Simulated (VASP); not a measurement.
Computed with PBEsol GGA, VASP's PBE PAW potentials (set 64) (plane waves; VASP).

VASP ran on this input.

### POSCAR
```
InCuS2
11.2318680
 -0.2480817973   0.2480817973   0.5000000000
  0.2480817973  -0.2480817973   0.5000000000
  0.2480817973   0.2480817973  -0.5000000000
In Cu S
2 2 4
Direct
  0.5000000000   0.5000000000   0.0000000000
  0.2500000000   0.7500000000   0.5000000000
  0.7500000000   0.2500000000   0.5000000000
  0.0000000000   0.0000000000   0.0000000000
  0.8750000000   0.9038000000   0.5288000000
  0.0962000000   0.6250000000   0.9712000000
  0.3750000000   0.3462000000   0.4712000000
  0.6538000000   0.1250000000   0.0288000000
```

### INCAR
```
# general
SYSTEM =InCuS2
PREC   =Accurate
ENCUT  =300   # plane-wave cut-off (eV)
LREAL  =.FALSE.
LASPH  =.TRUE.   # aspherical one-centre terms

# electronic loop
EDIFF  =1E-6   # SCF stop (eV)
NELM   =100   # most electronic steps
ALGO   =Normal   # blocked Davidson
LMAXMIX=4

# smearing
ISMEAR =-1   # Fermi-Dirac
SIGMA  =0.1   # width (eV)

# functional
GGA    =PS

# ions
ISIF   =2   # forces and stress, cell fixed

# output
LWAVE  =.FALSE.
LCHARG =.FALSE.
```

### KPOINTS
```
kpoints
0
Gamma
6 6 6
0 0 0
```

POTCAR, in this order: In_d Cu S (PBE.64 set). Program: vasp_std.

At this cut-off the stress carries a Pulay error, which pulls relaxed volumes low. Unless said otherwise, spin-orbit coupling is left out, though it shifts the bands of the heavy elements here.

Problem. What does the run give for the energy per atom (σ→0), pressure, largest force, band gap (on the k-mesh)?

Solution. 
```yaml
energy per atom (σ→0): -4.508 eV/atom
band gap (on the k-mesh): none (at Γ the lowest conduction band lies below the smeared Fermi level)
pressure: -3.75 GPa
largest_force: 0.077 eV/Å
```

### OSZICAR
```
...
DAV:  10    -0.360730382432E+02   -0.86608E-02   -0.22482E-01  3613   0.891E+00    0.939E-01
DAV:  11    -0.360636892687E+02    0.93490E-02   -0.70861E-02  3706   0.459E+00    0.248E-01
DAV:  12    -0.360645550973E+02   -0.86583E-03   -0.87636E-03  4024   0.729E-01    0.881E-02
DAV:  13    -0.360646045658E+02   -0.49469E-04   -0.91832E-04  3594   0.367E-01    0.702E-02
DAV:  14    -0.360645781003E+02    0.26466E-04   -0.46712E-04  3784   0.389E-01    0.401E-02
DAV:  15    -0.360645697378E+02    0.83625E-05   -0.60443E-05  3434   0.137E-01    0.254E-02
DAV:  16    -0.360645706649E+02   -0.92716E-06   -0.98559E-06  3688   0.205E-02
   1 F= -.36064571E+02 E0= -.36061564E+02  d E =-.601354E-02
```

The structure comes from a computed database's InCuS2 entry; how it stands against other phases isn't given here. The cell was not relaxed at this level. Measured CuInS2 is a semiconductor; PBEsol all but closes its gap. The run is one of a series of settings (ISMEAR = -1, SIGMA = 0.1 against the base run), some of them coarse on purpose.
